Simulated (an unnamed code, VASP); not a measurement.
## GeSe in two plane-wave programs

One calculation is typed for both programs; each brings its own data sets. How far apart do they land? The cell is generated by rule, not measured, and may not be a known phase. Of the first pair: The cell is taken from a series of runs on this material, whose earlier steps may have relaxed, scaled, displaced or heated it; both programs get it as it stands.

Calculated with the unnamed code; plane waves, with VASP 6.6.1 beside it; PBEsol.

## Step 1: Starting point

The structure is hexagonal, space group P6_3/mmc (No. 194). The conventional cell has a = 3.832 Å, b = 3.832 Å, c = 6.895 Å, α = 90.00°, β = 90.00°, γ = 120.00°. Ge has 6 Se at 2.80 Å nearest. Nearest to Se lie 6 Ge at 2.80 Å. Farther neighbours and most contacts between anions are not listed.

Structure file:

```cif
data_structure
_symmetry_space_group_name_H-M 'P6_3/mmc'
_symmetry_Int_Tables_number 194
_cell_length_a 3.8318
_cell_length_b 3.8318
_cell_length_c 6.8953
_cell_angle_alpha 90.000
_cell_angle_beta 90.000
_cell_angle_gamma 120.000
_cell_volume 87.68
loop_
_atom_site_label
_atom_site_type_symbol
_atom_site_symmetry_multiplicity
_atom_site_Wyckoff_symbol
_atom_site_fract_x
_atom_site_fract_y
_atom_site_fract_z
_atom_site_occupancy
Ge1 Ge 2 a 0.00000 0.00000 0.00000 1
Se1 Se 2 c 0.33333 0.66667 0.25000 1
```

## Step 2: VASP: relaxation of cell and atoms, PBEsol, pair 1

The relaxed volume is the usual yardstick between codes: in a stiff, nearly cubic crystal its relative difference is about their pressure difference at one cell divided by the bulk modulus.

Lines of VASP's logs that name or quote its potential files are left out.

Contents of INCAR:

```
SYSTEM = GeSe
PREC = Accurate
ENCUT = 500
EDIFF = 1E-07
NELM = 120
ISMEAR = 1
SIGMA = 0.2
LREAL = .FALSE.
ALGO = Normal
GGA = PS
NBANDS = 26
LORBIT = 11
LWAVE = .FALSE.
LCHARG = .FALSE.
ISIF = 3
IBRION = 2
NSW = 80
EDIFFG = -0.005
LASPH = .TRUE.
GGA_COMPAT = .FALSE.
NELMIN = 4
KPAR = 2
```

Contents of POSCAR:

```
GeSe
1.0
    3.8318030000     -0.0000030000      0.0000000000
   -1.9158990000      3.3184400000      0.0000000000
    0.0000000000      0.0000000000      6.8953240000
Ge Se
2 2
Direct
    0.0000000000      0.0000000000      0.0000000000
    0.0000000000      0.0000000000      0.5000000000
    0.3333333701      0.6666665662      0.2500000000
    0.6666666299      0.3333334338      0.7500000000
```

Contents of KPOINTS:

```
Automatic mesh
0
Gamma
12 12 8
0 0 0
```

PAW data sets: Ge_d and Se (PBE family, release 64).

The run is started by

```console
mpirun -np 2 vasp_std
```

Numbers of over 12 decimals in the logs are rounded to 6 here.

The program printed:

```text
[banner, memory and clock lines left out]
running    2 mpi-ranks, on    1 nodes
 distrk:  each k-point on    1 cores,    2 groups
 distr:  one band on    1 cores,    1 groups

 POSCAR found type information on POSCAR GeSe
 POSCAR found :  2 types and       4 ions
|                                                                             |
|               ----> ADVICE to this user running VASP <----                  |
|                                                                             |
|     You enforced a specific xc type in the INCAR file but a different       |
|     [... a line on the potential file left out ...]
|     I HOPE YOU KNOW WHAT YOU ARE DOING!                                     |
|                                                                             |

 LDA part: xc-table for (Slater+PW92), standard interpolation
 POSCAR, INCAR and KPOINTS ok, starting setup
 FFT: planning ... GRIDC
 FFT: planning ... GRID_SOFT
 FFT: planning ... GRID
 WAVECAR not read
 entering main loop
       N       E                     dE             d eps       ncg     rms          rms(c)
DAV:   1     0.319455524340E+03    0.31946E+03   -0.19407E+04  5746   0.323E+03
DAV:   2     0.346351030135E+02   -0.28482E+03   -0.27801E+03  5020   0.673E+02
DAV:   3    -0.160059544526E+02   -0.50641E+02   -0.49706E+02  6110   0.170E+02
DAV:   4    -0.183573005076E+02   -0.23513E+01   -0.23404E+01  5720   0.392E+01
DAV:   5    -0.184029334830E+02   -0.45633E-01   -0.45576E-01  6110   0.634E+00    0.458E+00
DAV:   6    -0.182336370819E+02    0.16930E+00   -0.43333E-01  6610   0.440E+00    0.278E+00
DAV:   7    -0.182304156006E+02    0.32215E-02   -0.10469E-01  6470   0.142E+00    0.945E-01
DAV:   8    -0.182294416791E+02    0.97392E-03   -0.14071E-02  6068   0.108E+00    0.100E-01
DAV:   9    -0.182294062936E+02    0.35385E-04   -0.13584E-03  6144   0.349E-01    0.475E-02
DAV:  10    -0.182294244389E+02   -0.18145E-04   -0.97509E-05  5862   0.628E-02    0.156E-02
DAV:  11    -0.182294277885E+02   -0.33496E-05   -0.18141E-05  6514   0.402E-02    0.483E-03
DAV:  12    -0.182294273484E+02    0.44008E-06   -0.16254E-06  5498   0.112E-02    0.193E-03
DAV:  13    -0.182294271359E+02    0.21248E-06   -0.15788E-07  3416   0.288E-03    0.114E-03
DAV:  14    -0.182294270978E+02    0.38145E-07   -0.56155E-08  2744   0.262E-03
   1 F= -.18229427E+02 E0= -.18229198E+02  d E =-.182294E+02
 curvature:   0.00 expect dE= 0.000E+00 dE for cont linesearch  0.000E+00
 trial: gam= 0.00000 g(F)=  0.567E-41 g(S)=  0.442E-04 ort = 0.000E+00 (trialstep = 0.100E+01)
 search vector abs. value=  0.442E-04
 bond charge predicted
       N       E                     dE             d eps       ncg     rms          rms(c)
DAV:   1    -0.182299814643E+02   -0.55433E-03   -0.85729E-03  6308   0.134E+00    0.138E-01
DAV:   2    -0.182295778240E+02    0.40364E-03   -0.60195E-04  6026   0.341E-01    0.683E-02
DAV:   3    -0.182294511245E+02    0.12670E-03   -0.28628E-04  6694   0.215E-01    0.138E-02
DAV:   4    -0.182294420934E+02    0.90311E-05   -0.18987E-05  6090   0.561E-02    0.538E-03
DAV:   5    -0.182294414408E+02    0.65257E-06   -0.13349E-06  5658   0.779E-03    0.263E-03
DAV:   6    -0.182294413620E+02    0.78800E-07   -0.10241E-07  2692   0.532E-03
   2 F= -.18229441E+02 E0= -.18229207E+02  d E =-.142642E-04
 trial-energy change:   -0.000014  1 .order   -0.000017   -0.000044    0.000009
 step:   0.7610(harm=  0.8256)  dis= 0.00000  next Energy=   -18.229443 (dE=-0.154E-04)
 reached required accuracy - stopping structural energy minimisation
```

From OUTCAR (step 2):

```text
ion  position               nearest neighbor table
   1  0.000  0.000  0.000-   3 2.80   4 2.80   4 2.80   3 2.80   3 2.80   4 2.80
   2  0.000  0.000  0.500-   3 2.80   4 2.80   4 2.80   3 2.80   3 2.80   4 2.80
   3  0.333  0.667  0.250-   1 2.80   2 2.80   1 2.80   2 2.80   1 2.80   2 2.80
   4  0.667  0.333  0.750-   1 2.80   2 2.80   1 2.80   2 2.80   1 2.80   2 2.80

  LATTYP: Found a hexagonal cell.
 ALAT       =     3.8318030000
 C/A-ratio  =     1.7994985650

 Subroutine GETGRP returns: Found 24 space group operations
 (whereof 12 operations were pure point group operations)

The static configuration has the point symmetry D_3d.
 The point group associated with its full space group is D_6h.

 Found     95 irreducible k-points:

   k-points           NKPTS =     95   k-points in BZ     NKDIM =     95   number of bands    NBANDS=     26

   dimension x,y,z NGX =    28 NGY =   28 NGZ =   50
   dimension x,y,z NGXF=    56 NGYF=   56 NGZF=  100

   ENCUT  =  500.0 eV  36.75 Ry    6.06 a.u.   6.99  6.99 12.57*2*pi/ulx,y,z

   NELECT =      40.0000    total number of electrons

 k-points in reciprocal lattice and weights: Automatic mesh
   0.00000000  0.00000000  0.00000000       0.001
   0.08333333  0.00000000  0.00000000       0.005
   0.16666667 -0.00000000  0.00000000       0.005
   0.25000000  0.00000000  0.00000000       0.005
   0.33333333 -0.00000000  0.00000000       0.005
   0.41666667 -0.00000000  0.00000000       0.005
   0.50000000  0.00000000  0.00000000       0.003
   0.08333333  0.08333333  0.00000000       0.005
   0.16666667  0.08333333  0.00000000       0.010
[...]
0.33333333  0.25000000  0.50000000       0.010
   0.33333333  0.33333333  0.50000000       0.002

 average (electrostatic) potential at core
       1 -74.2839       2 -74.2839       3 -53.4225       4 -53.4225

 E-fermi :   5.3158

 k-point     1 :       0.0000    0.0000    0.0000
  band No.  band energies     occupation
    ...
     16       3.1358      2.00000
     17       3.1358      2.00000
     18       3.5378      2.00000
     19       3.5378      2.00000
     20       5.2986      1.14496
     21       6.4273     -0.00000
     22       7.4776     -0.00000
     23       7.4776     -0.00000
     24       7.9184     -0.00000
     25       7.9184     -0.00000
    ...

 k-point     2 :       0.0833    0.0000    0.0000
  band No.  band energies     occupation
    ...
     15       2.2830      2.00000
     16       2.7123      2.00000
     17       2.8783      2.00000
     18       3.4075      2.00000
     19       3.6256      2.00000
     20       5.5101     -0.04389
     21       5.9195     -0.00017
     22       7.3269     -0.00000
     23       7.6770     -0.00000
     24       8.1161     -0.00000
    ...

 k-point     3 :       0.1667   -0.0000    0.0000
  band No.  band energies     occupation
    ...
     16       2.3540      2.00000
     17       2.4389      2.00000
     18       3.6299      2.00000
     19       3.6651      2.00000
     20       4.2205      2.00000
     21       6.3314     -0.00000
     22       6.9726     -0.00000
     23       7.6859     -0.00000
     24       8.4524     -0.00000
     25       8.6470     -0.00000
    ...

  Total       -0.0025619     -0.0025619     -0.0165006      0.0000000      0.0000000      0.0000000
  in kB       -0.0467549     -0.0467549     -0.3011405      0.0000000      0.0000000      0.0000000
  external PRESSURE =      -0.1315501 kB  Pullay stress =       0.0000000 kB

  energy-cutoff  :      500.00
  volume of cell :       87.79
      direct lattice vectors                 reciprocal lattice vectors
     3.833386754 -0.000003001  0.000000000     0.260866048  0.150610829  0.000000000
    -1.916690876  3.319811572 -0.000000000     0.000000236  0.301222051  0.000000000
    -0.000000000  0.000000000  6.898341638    -0.000000000 -0.000000000  0.144962377

 POSITION                                       TOTAL-FORCE (eV/Angst)
 -----------------------------------------------------------------------------------
      1.91670      3.31981      6.89834        -0.000000      0.000000      0.000000
      1.91670      3.31981      3.44917        -0.000000      0.000000      0.000000
      0.00000      2.21321      1.72459         0.000000      0.000000      0.000000
      1.91669      1.10660      5.17376        -0.000000      0.000000     -0.000000
 -----------------------------------------------------------------------------------
    total drift:                               -0.000000      0.000000      0.000000

  FREE ENERGIE OF THE ION-ELECTRON SYSTEM (eV)
  ---------------------------------------------------
  free  energy   TOTEN  =       -18.2294413620 eV

  energy  without entropy=      -18.2287368570  energy(sigma->0) =      -18.22920653

 reached required accuracy - stopping structural energy minimisation

 total charge
# of ion       s       p       d       tot
------------------------------------------
    1        1.354   0.717  10.026  12.098
    2        1.354   0.717  10.026  12.098
    3        1.484   2.268   0.035   3.788
    4        1.484   2.268   0.035   3.788
--------------------------------------------------
tot          5.677   5.970  20.123  31.770

[... 3 further parts left out ...]
```

CONTCAR:

```
GeSe
   1.00000000000000
     3.8333867543081319   -0.0000030012867625    0.0000000000000000
    -1.9166908761613071    3.3198115718096188   -0.0000000000000000
    -0.0000000000000000    0.0000000000000000    6.8983416377062827
  Ge              Se
     2     2
Direct
     1.0000000000000000    1.0000000000000000    1.0000000000000000
     1.0000000000000000    1.0000000000000000    0.5000000000000000
     0.3333333701000001    0.6666665662000000    0.2500000000000000
     0.6666666298999999    0.3333334338000000    0.7500000000000000
```

The run keeps the 24 symmetry operations of its start, so it cannot find a distortion of lower symmetry.

## Step 3: unnamed code: relaxation of cell and atoms, PBEsol, pair 1

The unnamed code runs on its PAW soft_1 files.

The same cell, functional, mesh and smearing now go to the unnamed code, which takes its cutoff from its data sets.

Contents of input.yaml:

```yaml
crystal:
  lattice:
    - [3.8318025863, -2.7998e-06, 0.0]
    - [-1.9158988684, 3.3184397819, 0.0]
    - [0.0, 0.0, 6.8953235149]
  atoms:
    - { symbol: Ge, position: [0.0, 0.0, 0.0] }
    - { symbol: Ge, position: [0.0, 0.0, 0.5] }
    - { symbol: Se, position: [0.3333333333, 0.6666666667, 0.25] }
    - { symbol: Se, position: [0.6666666667, 0.3333333333, 0.75] }
kpoints:
  mp_grid: { grid: [12, 12, 8] }
hamiltonian:
  xc: pbesol
  pseudopotentials: { kind: paw, paw: { folder: soft_1 }, xc_functional: pbe }
scf:
  occupations: { method: methfessel_paxton, width: 0.2 }
output:
  forces: true
  stress: true
  eigenvalues: true
relax:
  adjacent_minimum: "off"
  f_tol: 0.001
  max_steps: 60
  cell: { stress_tol: 0.01 }
```

The run is started by

```console
dft run input.yaml --threads 4 --pin off --max-ram 10240MiB --backend cpu --events-out ev --progress --plain --runs-dir out
```

The program printed:

```text
Engine: dft, aarch64-unknown-linux-gnu
Pseudopotentials: kind: paw
Pseudopotential: Ge, paw, valence charge 14, recommended cutoff 420 eV (normal), soft_1/Ge.paw
Pseudopotential: Se, paw, valence charge 16, recommended cutoff 420 eV (normal), soft_1/Se.paw
Functional definition: PBEsol
  exchange = pbesol_x
  correlation = pbesol_c
Crystal: 4 atoms, lattice volume = 87.678 Å³
Basis set: ecut = 420 eV, 1703 PW (Γ), exchange–correlation on 54×54×96 points (8 copies of the dense FFT grid, shifted against one another)
Bands: 36, of which v1, the nominal top of the filled ones, is band 30 counted from 1 (29 counted from 0)
Symmetry: 24 space group operations
Space group: P63/mmc (ITA 194), of the structure as read, at distance tolerance 4.4e-5 Å
k-points: 95 of 1152
Non-local potential: Ge, projectors of the file, l = 0: 2, l = 1: 2, l = 2: 3, l = 3: 1
Non-local potential: Se, projectors of the file, l = 0: 2, l = 1: 2, l = 2: 3, l = 3: 1
PAW form: soft (Blöchl's): semilocal exchange-correlation on the pseudo side does not see the compensation charge
PAW frozen core: Ge, regenerated for the run's functional, and the local potential with it (the file was generated under x = pbe(κ = 0.804, μ = 0.219515), c = pbe(β = 0.066725))
PAW frozen core: Se, regenerated for the run's functional, and the local potential with it (the file was generated under x = pbe(κ = 0.804, μ = 0.219515), c = pbe(β = 0.066725))
PAW one-centre angular grid: Ge, 590 points (default); XC on 64 Gauss nodes
PAW one-centre angular grid: Se, 590 points (default); XC on 64 Gauss nodes
Initial density: superposition of atomic densities (chi_scale 0.1, normalization cell, long waves kept (reshape's long-wave potential 0.00 eV rms))
Initial wavefunctions: pseudopotential atomic-orbital guess
Functional: x = pbesol(κ = 0.804, μ = 0.123457), c = pbesol(β = 0.046)
SCF iter   1: F=—  HF=-19356.437732 eV  |F-HF|=—  |Δ(HF+E_count)|=         —  Δρ=2.97e-2  dr2=9.63e-1  ethr=3.10e-3  ⟨swp⟩=5.5  Hψ=11372  notcnv=0
preconditioner: auto → Kerker (q_TF=auto, 2.561 Å⁻¹)  [metal: Δε(μ)=0.067 eV  Ē_g=9.040 eV  σ=0.200 eV  W_gap=0.28  n_scr=22 (ndim 8)  ℏωp=17.7 eV  f_vac=0.000  D(μ)=0.91/eV (n_scr^D=2)]
SCF iter   2: F=—  HF=-19356.188569 eV  |F-HF|=—  |Δ(HF+E_count)|=   2.49e-1  S|Δr|=    0.00e0  Δρ=1.56e-2  dr2=2.34e-1  ethr=1.60e-3  ⟨swp⟩=2.9  Hψ=6430  notcnv=0  defer=95
SCF iter   3: F=—  HF=-19356.106391 eV  |F-HF|=—  |Δ(HF+E_count)|=   8.22e-2  S|Δr|=    0.00e0  Δρ=5.31e-3  dr2=2.68e-2  ethr=3.90e-4  ⟨swp⟩=3.0  Hψ=6639  notcnv=0  defer=95
SCF iter   4: F=—  HF=-19356.097739 eV  |F-HF|=—  |Δ(HF+E_count)|=   8.65e-3  S|Δr|=    0.00e0  Δρ=2.02e-3  dr2=5.01e-3  ethr=4.47e-5  ⟨swp⟩=2.0  Hψ=5295  notcnv=0  defer=95
SCF iter   5: F=—  HF=-19356.098060 eV  |F-HF|=—  |Δ(HF+E_count)|=   3.21e-4  S|Δr|=    0.00e0  Δρ=6.19e-4  dr2=5.76e-4  ethr=8.35e-6  ⟨swp⟩=2.5  Hψ=6012  notcnv=0  defer=95
SCF iter   6: F=—  HF=-19356.097932 eV  |F-HF|=—  |Δ(HF+E_count)|=   1.27e-4  S|Δr|=    0.00e0  Δρ=3.42e-4  dr2=1.41e-4  ethr=9.60e-7  ⟨swp⟩=2.0  Hψ=6180  notcnv=0  defer=95
SCF iter   7: F=—  HF=-19356.097969 eV  |F-HF|=—  |Δ(HF+E_count)|=   3.67e-5  S|Δr|=    0.00e0  Δρ=8.40e-5  dr2=9.16e-6  ethr=2.35e-7  ⟨swp⟩=2.0  Hψ=5227  notcnv=0  defer=95
SCF iter   8: F=—  HF=-19356.097987 eV  |F-HF|=—  |Δ(HF+E_count)|=   1.86e-5  S|Δr|=    0.00e0  Δρ=2.16e-5  dr2=4.70e-7  ethr=1.53e-8  ⟨swp⟩=2.7  Hψ=6282  notcnv=0  defer=95
SCF iter   9: F=-19356.097988 eV  HF=-19356.097988 eV  |F-HF|=3.07e-9  |Δ(HF+E_count)|=   2.42e-7  S|Δr|=    0.00e0  Δρ=4.03e-6  dr2=2.06e-8  ethr=1.67e-10  ⟨swp⟩=8.2  Hψ=14338  notcnv=0
SCF 1 converged in 9 iterations: F = -19356.097988 eV  dr2 = 2.06e-8
  greatest PAW one-centre occupation: 1.000 electrons in one spin orbital (limit 2), on the Se atom at site 3 (counted from 0), in its partial waves of l = 2
relax step   1: F+E_penalty+E_count = -19356.09798773 eV  Δ(F+E_penalty+E_count) = +0.000e0 eV  max|allowed force component| = 1.156e-17 eV/Å  Δτ_max = 0.0000 Å  P = +0.019 GPa  Ω = 87.678 Å³  (9 SCF iters, dr2 threshold 1.00e-7 eV, accepted)
[...]
relax step   2: F+E_penalty+E_count = -19356.09798665 eV  Δ(F+E_penalty+E_count) = +1.082e-6 eV  max|allowed force component| = 4.973e-17 eV/Å  Δτ_max = 0.0000 Å  P = -0.009 GPa  Ω = 87.729 Å³  energy of the carried Pulay correction = -6.298e-6 eV  (4 SCF iters, dr2 threshold 1.79e-9 eV, accepted)
[...]
relax step   3: F+E_penalty+E_count = -19356.09798860 eV  Δ(F+E_penalty+E_count) = -1.951e-6 eV  max|allowed force component| = 2.197e-17 eV/Å  Δτ_max = 0.0000 Å  P = +0.002 GPa  Ω = 87.718 Å³  energy of the carried Pulay correction = -4.815e-6 eV  (4 SCF iters, dr2 threshold 5.58e-10 eV, accepted)
[...]
relax step   4: F+E_penalty+E_count = -19356.09799282 eV  Δ(F+E_penalty+E_count) = -4.213e-6 eV  max|allowed force component| = 2.197e-17 eV/Å  Δτ_max = 0.0000 Å  P = +0.002 GPa  Ω = 87.718 Å³  stress off target by 4.27e-3 GPa  SCF on the basis re-selected at this cell (its energy is not comparable with the rows above)  (6 SCF iters)
basis re-selected at this cell: Δ(F+E_penalty+E_count) = -4.213e-6 eV, ΔP = -0.000 GPa vs the last step (what re-selecting the basis moved, of the pressure what is left beyond the Pulay correction that the steps carried, after the strain that the cell walked since its last selection, with what the two solves' SCF thresholds leave and, on support functions, any second-order correction that the steps lacked; it is no m [...]
SCF converged after 6 iterations
Stability not checked: this state was not tested for a lower state beside it, because cold or Methfessel-Paxton smearing, or corrected tetrahedra, fill the levels in a way that the test cannot read (fill_not_monotonic; see scf.lower_state_search)
Free energy (F): -19356.097993 eV
Harris-Foulkes:  -19356.097993 eV  (|F-HF|=1.09e-11)
Internal energy: -19356.097249 eV  (E = F + TS)
E sigma→0 (E₀):  -19356.097807 eV
Entropy (-TS):   -0.000744 eV (-0.186 meV/atom)
Fermi energy:    9.555681 eV
--- Per-component energies (eV) ---
  E_band       = -1023.147143
  E_kinetic    = 403.473317
  E_local      = -9092.582938  (includes V_loc(G=0)·N_el)
  E_nonlocal   = -278.398690
  E_hartree    = 4595.778090
  E_xc         = -312.710090
  E_vxc        = -312.058883  (∫ρ·V_xc dr)
  E_paw        = -8102.412994  (= ΣΔE_a)
  E_vpaw       = -935.135371  (= ΣTr[D̂ρ^β])
  E_aug_tail   = -0.000753  (compensation charges beyond the density's cutoff)
  E_ewald      = -6573.095970
  E_core_change = 3.852779  (= ΣΔE_core)
  E_smearing   = -0.000744  (= −TS)
  E_closure    = 0.000000  (closes the sum)
  Σ components = -19356.097993   (vs F -19356.097993, Δ=0.00e0)
--- Forces (eV/Å), atoms counted from 1 ---
  atom   1  Ge     0.00000000     0.00000000     0.00000000
  atom   2  Ge     0.00000000    -0.00000000    -0.00000000
  atom   3  Se     0.00000000     0.00000000     0.00000000
  atom   4  Se    -0.00000000    -0.00000000     0.00000000
  max |Σ_I F_I| component: 4.63e-18 eV/Å
--- Stress (GPa, compression-positive) ---
        0.001147       0.000000       0.000000
        0.000000       0.001147       0.000000
        0.000000       0.000000       0.004273
  P = ⅓ Tr σ = 0.0022 GPa (0.022 kbar)
--- Band table (eV; the first three rows and the last of 95) ---
  k-point 0: bands = [... 26 lower, 7.3665, 7.7677, 7.7677, 9.5282, 10.6623, 11.7163, 11.7163, 12.1551, ... 2 higher]
  k-point 1: bands = [... 26 lower, 7.3829, 7.7544, 7.7544, 9.3424, 10.8587, 11.7034, 11.7034, 12.1078, ... 2 higher]
  k-point 2: bands = [... 26 lower, 7.4295, 7.7154, 7.7154, 8.9592, 11.2731, 11.6822, 11.6822, 11.9903, ... 2 higher]
  k-point 94: bands = [... 26 lower, 6.8287, 6.8287, 6.8703, 6.8703, 9.2115, 9.2115, 13.4614, 13.4614, ... 2 higher]
--- Relaxed structure (3 steps of the walk, 3 accepted, 1 SCFs on fresh bases) ---
  F+E_penalty+E_count = -19356.09799282 eV   max|allowed force component| = 2.197e-17 eV/Å   (the final SCF, on the basis selected at the relaxed cell)
  cell:  # Å, volume = 87.7182 Å³
    - [3.833426, -2.8010165709339323e-6, 0.0]
    - [-1.916711, 3.319846, 0.0]
    - [0.0, 0.0, 6.892626]
  atoms:
    - { symbol: Ge, position: [0, 0, 0.0] }
    - { symbol: Ge, position: [0, 0, 0.500000] }
    - { symbol: Se, position: [0.333333, 0.666667, 0.250000] }
    - { symbol: Se, position: [0.666667, 0.333333, 0.750000] }
```

The job ended after 16 s (4 threads of Arm Neoverse V1, shared host; peak memory 0.57 GiB).

In the SCF lines HF is the Harris–Foulkes energy and dr2 the Hartree energy of the density residual, in eV; the loop may stop once dr2 is under the threshold and the program's other checks hold. Hψ counts applications of the Hamiltonian.

(Part 1 of 2 ends here.)

[Lines on the potential files, build, host, timing and source positions are cut from VASP's logs without a mark.]

[Logs are printed without paths, hosts, clocks, repeated set-up lines and the standing remarks that a program may print on its own settings, such as how far it seeks lower states.]

[Hosts, paths, dates, database ids (printed as entryN), source tags and the programs' standing remarks are cut or masked in the printed files.]

[VASP runs that did not converge can be left out without a line of their own.]
